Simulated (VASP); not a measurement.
All values below come from rev-vdW-DF2, VASP's PBE PAW potentials (set 64) (plane waves; VASP).

VASP ran on this input.

KPOINTS:
```
Automatic mesh
0
Gamma
7 7 4
0 0 0
```

**INCAR**
```
SYSTEM = ZnS
PREC = Accurate; ENCUT = 520; LREAL = .FALSE.
LASPH = .TRUE.
EDIFF = 1E-7; NELM = 100; ALGO = Normal
LMAXMIX = 4
ISMEAR = 0; SIGMA = 0.05
GGA = MK; LUSE_VDW = .TRUE.; AGGAC = 0.0
PARAM1 = 0.1234568; PARAM2 = 0.7114; ZAB_VDW = -1.8867
IBRION = 2; NSW = 30; ISIF = 4
EDIFFG = -0.01
LWAVE = .FALSE.; LCHARG = .FALSE.
```

### POSCAR
```
ZnS
1.0
  1.9305040113  -3.3437309889   0.0000000000
  1.9305040113   3.3437309889   0.0000000000
  0.0000000000   0.0000000000   6.3310462410
Zn S
2 2
Direct
  0.6666670000   0.3333330000   0.5002277801
  0.3333330000   0.6666670000   0.0002277801
  0.6666670000   0.3333330000   0.8747722199
  0.3333330000   0.6666670000   0.3747722199
```

POTCAR, in this order: Zn S (PBE.64 set). Program: vasp_std.

Output of the run:

OUTCAR:
```
 ion  position               nearest neighbor table
   1  0.667  0.333  0.500-   4 2.37   4 2.37   4 2.37   3 2.37
   2  0.333  0.667  0.000-   3 2.37   3 2.37   3 2.37   4 2.37
   3  0.667  0.333  0.875-   2 2.37   2 2.37   2 2.37   1 2.37
   4  0.333  0.667  0.375-   1 2.37   1 2.37   1 2.37   2 2.37
  LATTYP: Found a hexagonal cell.
 ALAT       =     3.8610079855
 C/A-ratio  =     1.6397392248
 Subroutine PRICEL returns:
 Original cell was already a primitive cell.
 Subroutine GETGRP returns: Found 12 space group operations
The static configuration has the point symmetry C_3v.
 The point group associated with its full space group is C_6v.
The dynamic configuration has the point symmetry C_3v.
 Subroutine INISYM returns: Found 12 space group operations
 Subroutine IBZKPT returns following result:
 Found     24 irreducible k-points:

 Following reciprocal coordinates:
            Coordinates               Weight
  0.000000  0.000000  0.000000      1.000000
  0.142857 -0.000000  0.000000      6.000000
  0.285714 -0.000000  0.000000      6.000000
  0.428571 -0.000000  0.000000      6.000000
  0.142857  0.142857  0.000000      6.000000
  0.285714  0.142857  0.000000     12.000000
  0.428571  0.142857  0.000000      6.000000
  0.285714  0.285714  0.000000      6.000000
  0.000000  0.000000  0.250000      2.000000
  0.142857 -0.000000  0.250000     12.000000
  0.285714 -0.000000  0.250000     12.000000
  0.428571 -0.000000  0.250000     12.000000
  0.142857  0.142857  0.250000     12.000000
  0.285714  0.142857  0.250000     24.000000
  0.428571  0.142857  0.250000     12.000000
  0.285714  0.285714  0.250000     12.000000
  0.000000  0.000000  0.500000      1.000000
  0.142857 -0.000000  0.500000      6.000000
  0.285714 -0.000000  0.500000      6.000000
  0.428571 -0.000000  0.500000      6.000000
  0.142857  0.142857  0.500000      6.000000
  0.285714  0.142857  0.500000     12.000000
  0.428571  0.142857  0.500000      6.000000
  0.285714  0.285714  0.500000      6.000000
   k-points           NKPTS =     24   k-points in BZ     NKDIM =     24   number of bands    NBANDS=     22
   number of dos      NEDOS =    301   number of ions     NIONS =      4
   total plane-waves  NPLWV =  43200
   dimension x,y,z NGX =    30 NGY =   30 NGZ =   48
   dimension x,y,z NGXF=    60 NGYF=   60 NGZF=   96
   ions per type =               2   2
   PREC   = accura    normal or accurate (medium, high low for compatibility)
   ISTART =      0    job   : 0-new  1-cont  2-samecut
   ICHARG =      2    charge: 1-file 2-atom 10-const
   ISPIN  =      1    spin polarized calculation?
   LNONCOLLINEAR =      F non collinear calculations
   LSORBIT =      F    spin-orbit coupling
   INIWAV =      1    electr: 0-lowe 1-rand  2-diag
   ENCUT  =  520.0 eV  38.22 Ry    6.18 a.u.   7.18  7.18 11.77*2*pi/ulx,y,z
   NELM   =    100;   NELMIN=  2; NELMDL= -5     # of ELM steps
   EDIFF  = 0.1E-06   stopping-criterion for ELM
   LREAL  =      F    real-space projection
   NLSPLINE    = F    spline interpolate recip. space projectors
   LMAXMIX     =    4 max onsite mixed and CHGCAR
   VOSKOWN=      0    Vosko Wilk Nusair interpolation
   EDIFFG = -.1E-01   stopping-criterion for IOM
   NSW    =     30    number of steps for IOM
   NBLOCK =      1;   KBLOCK =     30    inner block; outer block
   IBRION =      2    ionic relax: 0-MD 1-quasi-New 2-CG
   NFREE  =      1    steps in history (QN), initial steepest desc. (CG)
   ISIF   =      4    stress and relaxation
   ISYM   =      2    0-nonsym 1-usesym 2-fastsym
   TEIN   =    0.0    initial temperature
   TEBEG  =    0.0;   TEEND  =   0.0 temperature during run
   SMASS  =  -3.00    Nose mass-parameter (am)
   PSTRESS=    0.0 pullay stress
...
```

**OSZICAR**
```
       N       E                     dE             d eps       ncg     rms          rms(c)
DAV:   1     0.242900183842E+03    0.24290E+03   -0.17633E+04  1056   0.194E+03
DAV:   2     0.167775221478E+02   -0.22612E+03   -0.22032E+03  1106   0.373E+02
DAV:   3    -0.594869764435E+01   -0.22726E+02   -0.22630E+02  1278   0.118E+02
DAV:   4    -0.647635559767E+01   -0.52766E+00   -0.52708E+00  1236   0.187E+01
DAV:   5    -0.648547912425E+01   -0.91235E-02   -0.91226E-02  1310   0.242E+00    0.911E+00
DAV:   6    -0.564157012836E+01    0.84391E+00   -0.20150E+00  1642   0.416E+01    0.717E+00
DAV:   7    -0.567510173354E+01   -0.33532E-01   -0.17407E+00  1164   0.760E+00    0.324E+00
DAV:   8    -0.565914708079E+01    0.15955E-01   -0.12393E-01  1444   0.467E+00    0.101E+00
DAV:   9    -0.565881354980E+01    0.33353E-03   -0.16318E-02  1458   0.261E+00    0.226E-01
DAV:  10    -0.565896349337E+01   -0.14994E-03   -0.15797E-03  1250   0.342E-01    0.133E-01
DAV:  11    -0.565902046759E+01   -0.56974E-04   -0.48808E-05  1302   0.533E-02    0.644E-02
DAV:  12    -0.565904968125E+01   -0.29214E-04   -0.35648E-05  1134   0.495E-02    0.144E-02
DAV:  13    -0.565904901896E+01    0.66229E-06   -0.13889E-06  1566   0.127E-02    0.823E-03
DAV:  14    -0.565904908729E+01   -0.68336E-07   -0.20762E-06  1456   0.125E-02    0.253E-03
DAV:  15    -0.565904899545E+01    0.91847E-07   -0.42180E-07  1182   0.989E-03
   1 F= -.56590490E+01 E0= -.56590490E+01  d E =-.565905E+01
```

**OUTCAR**
```
------------------------ aborting loop because EDIFF is reached ----------------------------------------
  FORCE on cell =-STRESS in cart. coord.  units (eV):
  Direction    XX          YY          ZZ          XY          YZ          ZX
  --------------------------------------------------------------------------------------
  Total       -1.0500259     -1.0500258     -0.9938377     -0.0000000      0.0000000     -0.0000000
  in kB      -20.5827341    -20.5827335    -19.4813265     -0.0000000      0.0000000     -0.0000000
  external PRESSURE =     -20.2155980 kB  Pullay stress =       0.0000000 kB
  volume of cell :       81.73
      direct lattice vectors                 reciprocal lattice vectors
     1.930504011 -3.343730989  0.000000000     0.258999721 -0.149533560  0.000000000
     1.930504011  3.343730989  0.000000000     0.258999721  0.149533560  0.000000000
     0.000000000  0.000000000  6.331046241     0.000000000  0.000000000  0.157951776
  FREE ENERGIE OF THE ION-ELECTRON SYSTEM (eV)
  ---------------------------------------------------
  free  energy   TOTEN  =        -5.6590489954 eV

  energy  without entropy=       -5.6590489954  energy(sigma->0) =       -5.65904900

 reached required accuracy - stopping structural energy minimisation
```
(Selected blocks of OUTCAR.)

The compound is ZnS in the wurtzite structure, the high-temperature form. This cell is one point of a volume scan, at 1.03 of the reference volume.
